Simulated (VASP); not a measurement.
Level of theory: PBE GGA with D3 dispersion (Becke-Johnson damping), VASP's PBE PAW potentials (set 64) (plane waves; VASP 6.6.1).

Input for VASP

### POSCAR
```
H atom
12.0
  1.0000000000   0.0000000000   0.0000000000
  0.0000000000   1.0416666667   0.0000000000
  0.0000000000   0.0000000000   1.0833333333
H
1
Cart
  0.0000000000   0.0000000000   0.0000000000
```

### INCAR
```
MAGMOM = 1
NELM = 200
EDIFF = 1E-6   # SCF stop (eV)
LASPH = .True.
ISMEAR = 0   # Gaussian
LCHARG = .False.
SIGMA = 0.01   # width (eV)
SYSTEM = H atom
ISPIN = 2   # spin-polarised
LREAL = .False.   # projection in real space or not
ALGO = All   # all-band CG
ISYM = 0
LWAVE = .False.
IVDW = 12
ENCUT = 520   # plane-wave cut-off (eV)
GGA = PE   # PBE
NUPDOWN = 1
LORBIT = 10
PREC = Normal
```

### KPOINTS
```
Automatic mesh
0
Gamma
 1 1 1
0 0 0
```

POTCAR, in this order: H (PBE.64 set). Program: vasp_gam. Read from the step before: WAVECAR.

What VASP printed:

OSZICAR:
```
       N       E                     dE             d eps       ncg     rms           ort
SDA:   1    -0.111722196681E+01   -0.11172E+01    0.00000E+00     5   0.328E-09   0.000E+00
CGA:   2    -0.111722196688E+01   -0.74737E-10   -0.78443E-10     5   0.100E-10  -0.251E-10
   1 F= -.11172269E+01 E0= -.11172269E+01  d E =-.180332E-13  mag=     1.0000
```

**OUTCAR**
```
------------------------ aborting loop because EDIFF is reached ----------------------------------------
 Edisp (eV)   -0.00000
  FORCE on cell =-STRESS in cart. coord.  units (eV):
  Direction    XX          YY          ZZ          XY          YZ          ZX
  --------------------------------------------------------------------------------------
  Total      -0.00997    -0.00981    -0.00982     0.00000     0.00000     0.00000
  in kB      -0.00819    -0.00806    -0.00807     0.00000     0.00000     0.00000
  external pressure =       -0.01 kB  Pullay stress =        0.00 kB
  volume of cell :     1950.00
      direct lattice vectors                 reciprocal lattice vectors
    12.000000000  0.000000000  0.000000000     0.083333333  0.000000000  0.000000000
     0.000000000 12.500000000  0.000000000     0.000000000  0.080000000  0.000000000
     0.000000000  0.000000000 13.000000000     0.000000000  0.000000000  0.076923077
 POSITION                                       TOTAL-FORCE (eV/Angst)
 -----------------------------------------------------------------------------------
      0.00000      0.00000      0.00000        -0.000000      0.000000     -0.000000
 -----------------------------------------------------------------------------------
    total drift:                               -0.000000      0.000000     -0.000000
  FREE ENERGIE OF THE ION-ELECTRON SYSTEM (eV)
  ---------------------------------------------------
  free  energy   TOTEN  =        -1.1172269487 eV

  energy  without entropy=       -1.1172269487  energy(sigma->0) =       -1.11722695

 total charge

# of ion       s       p       d       tot
------------------------------------------
    1        0.380   0.000   0.000   0.380

 magnetization (x)

# of ion       s       p       d       tot
------------------------------------------
    1        0.380   0.000   0.000   0.380
```
(Selected blocks of OUTCAR.)

**OUTCAR**
```
 val. band max:       -7.5811728958   @ k =   0.0000   0.0000   0.0000

 cond. band min:      -0.1593790725   @ k =   0.0000   0.0000   0.0000


 Fermi energy:        -7.5303937738

 spin component 1

 k-point     1 :       0.0000    0.0000    0.0000
  band No.  band energies     occupation
      1      -7.5812      1.00000
      2      -0.1594      0.00000
      3       0.4789      0.00000
      4       0.5204      0.00000
      5       0.5668      0.00000

 Fermi energy:        -8.0259371132

 spin component 2

 k-point     1 :       0.0000    0.0000    0.0000
  band No.  band energies     occupation
      1       0.0408      0.00000
      2       0.9132      0.00000
      3       0.9259      0.00000
      4       0.9865      0.00000
      5       1.0104      0.00000
```


The cell is a free atom in a box.
